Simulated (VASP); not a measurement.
Method: PBE GGA, VASP's PBE PAW potentials (set 64) (plane waves; VASP).

VASP input:

### POSCAR
```
Re
1
    2.8070560000     0.0000000000     0.0000000000
   -1.4035280000     2.4309820000     0.0000000000
    0.0000000000     0.0000000000     9.0702510000
Re
4
Direct
  0.0000000000   0.0000000000   0.0000000000
  0.0000000000   0.0000000000   0.5000000000
  0.3333330000   0.6666670000   0.2500000000
  0.6666670000   0.3333330000   0.7500000000
```

File KPOINTS:
```
Automatic mesh
0
Gamma
11 11 3
0.5 0.5 0.5
```

### INCAR
```
! general
SYSTEM  = Re
PREC    = Accurate
ENCUT   = 300   ! plane-wave cut-off (eV)
LREAL   = .False.   ! projection in real space or not
LASPH   = .True.   ! aspherical one-centre terms

! electronic loop
EDIFF   = 1E-6
NELM    = 100   ! most electronic steps
ALGO    = Normal   ! blocked Davidson
LMAXMIX = 6   ! l cut-off of mixed one-centre charges

! smearing
ISMEAR  = 1
SIGMA   = 0.05   ! width (eV)

! functional
GGA     = PE   ! PBE

! ions
ISIF    = 2

! output
LWAVE   = .False.
LCHARG  = .False.
```

POTCAR, in this order: Re (PBE.64 set). Program: vasp_std.

The run wrote:

File OSZICAR:
```
       N       E                     dE             d eps       ncg     rms          rms(c)
DAV:   1     0.917112762605E+02    0.91711E+02   -0.98114E+03  5138   0.158E+03
DAV:   2    -0.320149892429E+02   -0.12373E+03   -0.11751E+03  4858   0.756E+02
DAV:   3    -0.490212560775E+02   -0.17006E+02   -0.15237E+02  4814   0.236E+02
DAV:   4    -0.519340404317E+02   -0.29128E+01   -0.26316E+01  4556   0.867E+01
DAV:   5    -0.524481570647E+02   -0.51412E+00   -0.43848E+00  4808   0.270E+01    0.568E+01
DAV:   6    -0.502354045525E+02    0.22128E+01   -0.33237E+00  4596   0.399E+01    0.218E+01
DAV:   7    -0.495490283445E+02    0.68638E+00   -0.21049E+00  5008   0.298E+01    0.110E+00
DAV:   8    -0.495427680090E+02    0.62603E-02   -0.20234E-01  5160   0.720E+00    0.980E-01
DAV:   9    -0.495340183535E+02    0.87497E-02   -0.60731E-02  5136   0.443E+00    0.327E-01
DAV:  10    -0.495339435346E+02    0.74819E-04   -0.10124E-02  4616   0.130E+00    0.679E-02
DAV:  11    -0.495341960165E+02   -0.25248E-03   -0.26154E-03  5128   0.483E-01    0.662E-02
DAV:  12    -0.495342870260E+02   -0.91010E-04   -0.75184E-04  5088   0.256E-01    0.396E-02
DAV:  13    -0.495342961631E+02   -0.91371E-05   -0.25320E-04  5064   0.194E-01    0.735E-03
DAV:  14    -0.495343039353E+02   -0.77722E-05   -0.70841E-05  3400   0.499E-02    0.523E-03
DAV:  15    -0.495343079693E+02   -0.40341E-05   -0.36069E-05  3288   0.290E-02    0.562E-03
DAV:  16    -0.495343098465E+02   -0.18772E-05   -0.20953E-05  3200   0.194E-02    0.476E-03
DAV:  17    -0.495343107977E+02   -0.95119E-06   -0.11393E-05  2896   0.237E-02    0.374E-03
DAV:  18    -0.495343112082E+02   -0.41045E-06   -0.59169E-06  2688   0.198E-02
   1 F= -.49534311E+02 E0= -.49534107E+02  d E =-.611637E-03
```

File OUTCAR:
```
------------------------ aborting loop because EDIFF is reached ----------------------------------------
  FORCE on cell =-STRESS in cart. coord.  units (eV):
  Direction    XX          YY          ZZ          XY          YZ          ZX
  --------------------------------------------------------------------------------------
  Total       -5.2401647     -5.2401655     -6.1166835      0.0000000      0.0000000      0.0000000
  in kB     -135.6448751   -135.6448968   -158.3341027      0.0000000      0.0000000      0.0000000
  external PRESSURE =    -143.2079582 kB  Pullay stress =       0.0000000 kB
  volume of cell :       61.89
      direct lattice vectors                 reciprocal lattice vectors
     2.807056000  0.000000000  0.000000000     0.356245119  0.205678199  0.000000000
    -1.403528000  2.430982000  0.000000000     0.000000000  0.411356398  0.000000000
     0.000000000  0.000000000  9.070251000     0.000000000  0.000000000  0.110250532
 POSITION                                       TOTAL-FORCE (eV/Angst)
 -----------------------------------------------------------------------------------
      0.00000      0.00000      0.00000         0.000000      0.000000      0.000000
      0.00000      0.00000      4.53513         0.000000      0.000000      0.000000
     -0.00000      1.62066      2.26756        -0.000000      0.000000     -0.000000
      1.40353      0.81033      6.80269         0.000000     -0.000000      0.000000
 -----------------------------------------------------------------------------------
    total drift:                                0.000000     -0.000000      0.000000
  FREE ENERGIE OF THE ION-ELECTRON SYSTEM (eV)
  ---------------------------------------------------
  free  energy   TOTEN  =       -49.5343112082 eV

  energy  without entropy=      -49.5336995714  energy(sigma->0) =      -49.53410733
```
(Selected blocks of OUTCAR.)

File OUTCAR:
```
 val. band max:        7.3359233935   @ k =   0.4091   0.3182   0.1667

 cond. band min:       7.3550252822   @ k =   0.5000   0.3182   0.1667


 Fermi energy:         7.3520927265

 k-point     1 :       0.0455    0.0455    0.1667
  band No.  band energies     occupation
      1      -1.9277      2.00000
      2      -0.3194      2.00000
      3       0.7122      2.00000
      4       1.2549      2.00000
      5       4.7810      2.00000
      6       4.9545      2.00000
      7       5.3399      2.00000
      8       5.4581      2.00000
      9       5.7111      2.00000
     10       5.7836      2.00000
     11       5.7924      2.00000
     12       6.1779      2.00000
     13       6.3340      2.00000
     14       6.3682      2.00000
     15       6.4432      2.00000
     16       6.9853      2.00000
     17       7.7971     -0.00000
     18       7.9003     -0.00000

 k-point     2 :       0.1364    0.0455    0.1667
  band No.  band energies     occupation
      1      -1.1829      2.00000
      2       0.3233      2.00000
      3       1.3746      2.00000
      4       1.9271      2.00000
      5       4.1477      2.00000
      6       4.4936      2.00000
      7       4.6946      2.00000
      8       5.0076      2.00000
      9       5.3185      2.00000
     10       5.7714      2.00000
     11       6.1696      2.00000
     12       6.2915      2.00000
     13       6.3838      2.00000
     14       6.6829      2.00000
     15       6.9120      2.00000
     16       7.0501      2.00000
     17       7.3862      0.09270
     18       7.6172     -0.00000

 k-point     3 :       0.2273    0.0455    0.1667
  band No.  band energies     occupation
      1      -0.0525      2.00000
      2       1.0834      2.00000
      3       1.9551      2.00000
      4       2.5888      2.00000
      5       3.5947      2.00000
      6       4.0082      2.00000
      7       4.1686      2.00000
      8       4.4730      2.00000
      9       5.2219      2.00000
...
```

At this cut-off the stress carries a Pulay error, which pulls relaxed volumes low. Unless said otherwise, spin-orbit coupling is left out, though it shifts the bands of the heavy elements here.

The structure comes from a computed database's Re entry: a double-hcp stacking (ABAC), not the ordinary hcp of rhenium. The cell was not relaxed at this level. It is stretched beyond its equilibrium volume, hence the large negative pressure.
